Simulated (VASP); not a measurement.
Given:

```
Ag
1.0
    7.18363     0.00000     0.00000
    0.00000     2.93271     0.00000
    0.00000     0.00000    25.36997
Ag
12
Cartesian
  4.78909   0.73318   8.02868
  7.18363   2.19953   8.87528
  2.39454   0.73318   9.72190
  4.78909   2.19953  10.56850
  7.18363   0.73318  11.41509
  2.39454   2.19953  12.26169
  4.78909   0.73318  13.10828
  0.00000   2.19953  13.95488
  2.39454   0.73318  14.80148
  4.78909   2.19953  15.64807
  0.00000   0.73318  16.49469
  2.39454   2.19953  17.34129
```

All values below come from PBE GGA, VASP's PBE PAW potentials (set 64) (plane waves; VASP). Numerical set-up: PREC = Normal, EDIFF = 1E-5, 400 eV cut-off, 4×9×1 Γ-centred mesh, first-order Methfessel-Paxton smearing of 0.10 eV, potentials Ag.

**Question.** The ions are relaxed. What does this cell relax into?

**Answer.** 
```
Ag
1.0
    7.18363     0.00000     0.00000
    0.00000     2.93271     0.00000
    0.00000     0.00000    25.36997
Ag
12
Cartesian
  4.82628   0.73318   8.17605
  0.00432   2.19953   8.91745
  2.36354   0.73318   9.67799
  4.73600   2.19953  10.60894
  7.18015   0.73318  11.42374
  2.38409   2.19953  12.25995
  4.79955   0.73318  13.11002
  0.00349   2.19953  13.94623
  2.44764   0.73318  14.76103
  4.82010   2.19953  15.69198
  7.17931   0.73318  16.45253
  2.35735   2.19953  17.19392
```

**Question.** How much energy does the relaxation gain?

**Answer.** The energy (σ→0) changes by -5.1 meV/atom, in 11 ionic steps.

```json
[
 {"step": "1", "E(σ→0) (eV)": "-30.4072", "max force (eV/Å)": "0.325", "pressure (GPa)": "-0.93", "volume (Å³)": "534.48"},
 {"step": "2", "E(σ→0) (eV)": "-30.4207", "max force (eV/Å)": "0.278", "pressure (GPa)": "-0.89", "volume (Å³)": "534.48"},
 {"step": "3", "E(σ→0) (eV)": "-30.4461", "max force (eV/Å)": "0.118", "pressure (GPa)": "-0.75", "volume (Å³)": "534.48"},
 {"step": "4", "E(σ→0) (eV)": "-30.4143", "max force (eV/Å)": "0.526", "pressure (GPa)": "-0.38", "volume (Å³)": "534.48"},
 {"step": "5", "E(σ→0) (eV)": "-30.4492", "max force (eV/Å)": "0.184", "pressure (GPa)": "-0.68", "volume (Å³)": "534.48"},
 {"step": "6", "E(σ→0) (eV)": "-30.4560", "max force (eV/Å)": "0.125", "pressure (GPa)": "-0.65", "volume (Å³)": "534.48"},
 {"step": "7", "E(σ→0) (eV)": "-30.4612", "max force (eV/Å)": "0.095", "pressure (GPa)": "-0.58", "volume (Å³)": "534.48"},
 {"step": "8", "E(σ→0) (eV)": "-30.4655", "max force (eV/Å)": "0.059", "pressure (GPa)": "-0.51", "volume (Å³)": "534.48"},
 {"step": "9", "E(σ→0) (eV)": "-30.4669", "max force (eV/Å)": "0.051", "pressure (GPa)": "-0.40", "volume (Å³)": "534.48"},
 {"step": "10", "E(σ→0) (eV)": "-30.4671", "max force (eV/Å)": "0.042", "pressure (GPa)": "-0.43", "volume (Å³)": "534.48"},
 {"step": "11", "E(σ→0) (eV)": "-30.4681", "max force (eV/Å)": "0.020", "pressure (GPa)": "-0.41", "volume (Å³)": "534.48"}
]
```

The cell is a thin slab with vacuum, built from Ag (fcc): (211) face.
